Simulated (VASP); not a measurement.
```
PbI2
1.0
    2.28000    -3.94908     0.00000
    2.28000     3.94908     0.00000
    0.00000     0.00000     6.98000
Pb I
1 2
Direct
  0.00000   0.00000   0.00000
  0.33333   0.66667   0.26800
  0.66667   0.33333   0.73200
```

Level of theory: PBE GGA, VASP's PBE PAW potentials (set 64) (plane waves; VASP 6.6.1). Run with 300 eV cut-off, 4×4×3 Γ-centred mesh, Fermi-Dirac smearing of 0.020 eV, potentials Pb_d I.

At this cut-off the stress carries a Pulay error, which pulls relaxed volumes low.

### Question
Give the stress tensor in GPa (positive for a compressed cell).

### Answer

```
1.32  0.00  0.00
0.00  1.32  0.00
0.00  0.00  1.32
```
The pressure is its mean diagonal, 1.32 GPa.

The structure is a typed PbI2 crystal (P-3m1). The cell was not relaxed at this level.
